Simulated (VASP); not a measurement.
The input files of a VASP run:

File POSCAR:
```
MgSe
1
    0.0000000000     2.7846000000     2.7846000000
    2.7846000000     0.0000000000     2.7846000000
    2.7846000000     2.7846000000     0.0000000000
Mg Se
1 1
Direct
 -0.0125691302   0.0125691302   0.0305250305
  0.5000000000   0.5000000000   0.5000000000
```

**INCAR**
```
SYSTEM = MgSe
PREC = Accurate
ENCUT = 400
EDIFF = 1E-3
NELM = 100
ALGO = Normal
LREAL = .FALSE.
LASPH = .TRUE.
ISMEAR = 0
SIGMA = 0.05
GGA = PE
LMAXMIX = 4
LWAVE = .FALSE.
LCHARG = .FALSE.
ISIF = 3
IBRION = 2
NSW = 40
EDIFFG = -0.001
```

### KPOINTS
```
Automatic mesh
0
Gamma
6 6 6
0 0 0
```

POTCAR, in this order: Mg Se (PBE.64 set). Program: vasp_std.

### Question
Does this input run properly? What does VASP do?

### Answer
There is a fault: EDIFF is too loose for the force threshold. Convergence was not reached. Against the sound run, the energy per atom (σ→0) hardly moves; the pressure decreases by 0.39 GPa; the largest force stays essentially unchanged; the band gap decreases by 0.02 eV; the volume grows by 0.5 %.

**standard output**
```
...
       N       E                     dE             d eps       ncg     rms          rms(c)
DAV:   1    -0.748580539180E+01   -0.31983E-05   -0.46656E-05   568   0.427E-02    0.669E-03
DAV:   2    -0.748580331776E+01    0.20740E-05   -0.49397E-06   568   0.142E-02
  34 F= -.74858033E+01 E0= -.74858033E+01  d E =-.442255E-03
 curvature:  -0.15 expect dE=-0.937E-05 dE for cont linesearch -0.239E-05
 ZBRENT: accuracy reached
 trial: gam= 0.00000 g(F)=  0.936E-07 g(S)=  0.628E-04 ort =-0.131E-03 (trialstep = 0.365E+00)
 search vector abs. value=  0.629E-04
 bond charge predicted
       N       E                     dE             d eps       ncg     rms          rms(c)
DAV:   1    -0.748582760446E+01   -0.22213E-04   -0.29719E-04  1064   0.105E-01    0.152E-02
DAV:   2    -0.748581887557E+01    0.87289E-05   -0.18297E-05   568   0.256E-02
  35 F= -.74858189E+01 E0= -.74858189E+01  d E =-.155578E-04
 ZBRENT: can't locate minimum, use default step
 trial-energy change:   -0.000016  1 .order   -0.000023   -0.000023   -0.000022
 step:   1.4594(harm= 14.4945)  dis= 0.00007  next Energy=    -7.486259 (dE=-0.456E-03)
 bond charge predicted
       N       E                     dE             d eps       ncg     rms          rms(c)
DAV:   1    -0.748591564423E+01   -0.88040E-04   -0.27522E-03  1360   0.315E-01    0.501E-02
DAV:   2    -0.748583090634E+01    0.84738E-04   -0.17253E-04   688   0.746E-02
  36 F= -.74858309E+01 E0= -.74858309E+01  d E =-.275886E-04
 curvature:  -1.08 expect dE=-0.720E-04 dE for cont linesearch -0.717E-04
 ZBRENT: increasing intervall
 opt :   3.6484  next Energy=    -7.485980 (dE=-0.176E-03)
 bond charge predicted
       N       E                     dE             d eps       ncg     rms          rms(c)
DAV:   1    -0.748601009252E+01   -0.94448E-04   -0.10425E-02  1328   0.614E-01    0.974E-02
DAV:   2    -0.748567354663E+01    0.33655E-03   -0.69987E-04  1192   0.148E-01
  37 F= -.74856735E+01 E0= -.74856735E+01  d E =0.129771E-03
 curvature:  -2.24 expect dE=-0.521E-04 dE for cont linesearch -0.379E-04
 ZBRENT: increasing intervall
 opt :   8.0266  next Energy=    -7.485676 (dE= 0.127E-03)
 bond charge predicted
       N       E                     dE             d eps       ncg     rms          rms(c)
DAV:   1    -0.748603397315E+01   -0.23881E-04   -0.41889E-02  1336   0.123E+00    0.195E-01
DAV:   2    -0.748467062326E+01    0.13633E-02   -0.28438E-03  1224   0.297E-01    0.781E-02
DAV:   3    -0.748438892232E+01    0.28170E-03   -0.13742E-03  1304   0.196E-01
  38 F= -.74843889E+01 E0= -.74843889E+01  d E =0.141440E-02
 curvature:  -0.17 expect dE=-0.568E-03 dE for cont linesearch -0.441E-03
 ZBRENT: bracketing found
 ZBRENT: interpolating
 opt :   3.9739  next Energy=    -7.485679 (dE= 0.124E-03)
 bond charge predicted
       N       E                     dE             d eps       ncg     rms          rms(c)
DAV:   1    -0.748683227791E+01   -0.21617E-02   -0.40532E-02  1344   0.122E+00    0.199E-01
DAV:   2    -0.748575793717E+01    0.10743E-02   -0.23647E-03  1192   0.273E-01    0.770E-02
DAV:   3    -0.748555125817E+01    0.20668E-03   -0.11048E-03  1256   0.174E-01
  39 F= -.74855513E+01 E0= -.74855513E+01  d E =0.252060E-03
 curvature:  -0.00 expect dE=-0.102E-05 dE for cont linesearch -0.927E-06
 ZBRENT: interpolating
 opt :   3.7214  next Energy=    -7.485674 (dE= 0.129E-03)
 bond charge predicted
       N       E                     dE             d eps       ncg     rms          rms(c)
DAV:   1    -0.748559969506E+01    0.15824E-03   -0.25468E-04   896   0.882E-02    0.166E-02
DAV:   2    -0.748558958785E+01    0.10107E-04   -0.19709E-05   576   0.271E-02
  40 F= -.74855896E+01 E0= -.74855896E+01  d E =0.213730E-03
 curvature:  -0.00 expect dE=-0.147E-05 dE for cont linesearch -0.119E-05
 ZBRENT: accuracy reached
 trial: gam= 0.00000 g(F)=  0.450E-08 g(S)=  0.785E-03 ort =-0.200E-03 (trialstep = 0.830E-01)
 search vector abs. value=  0.785E-03
```

**OUTCAR**
```
------------------------ aborting loop because EDIFF is reached ----------------------------------------
  FORCE on cell =-STRESS in cart. coord.  units (eV):
  Direction    XX          YY          ZZ          XY          YZ          ZX
  --------------------------------------------------------------------------------------
  Total       -0.1309370     -0.0911816     -0.0842626      0.0006487      0.0000000      0.0000000
  in kB       -5.0033905     -3.4842480     -3.2198584      0.0247899      0.0000000      0.0000000
  external PRESSURE =      -3.9024990 kB  Pullay stress =       0.0000000 kB
  volume of cell :       41.93
      direct lattice vectors                 reciprocal lattice vectors
    -0.000060016  2.756336727  2.755717824    -0.181154423  0.181396243  0.181440928
     2.760015362 -0.000060699  2.755717824     0.181154423 -0.181396243  0.181440928
     2.759955346  2.756276028  0.000000000     0.181162401  0.181404132 -0.181440928
 POSITION                                       TOTAL-FORCE (eV/Angst)
 -----------------------------------------------------------------------------------
      0.05936      2.78109      2.75572         0.000215     -0.000016      0.000000
      2.81948      2.78102      2.75572        -0.000215      0.000016      0.000000
 -----------------------------------------------------------------------------------
    total drift:                               -0.000025     -0.000001     -0.000000
  FREE ENERGIE OF THE ION-ELECTRON SYSTEM (eV)
  ---------------------------------------------------
  free  energy   TOTEN  =        -7.4855895879 eV

  energy  without entropy=       -7.4855895879  energy(sigma->0) =       -7.48558959
```
(Selected blocks of OUTCAR.)

To mend it, set EDIFF = 1E-7.

The mended run (PBE GGA, plane waves, VASP's PBE PAW potentials (set 64)) converges, and its OSZICAR ends with
```
  14 F= -.74858351E+01 E0= -.74858351E+01  d E =-.173529E-06
```

The compound is MgSe in the rock salt structure. In the starting cell atoms are displaced from their ideal sites.
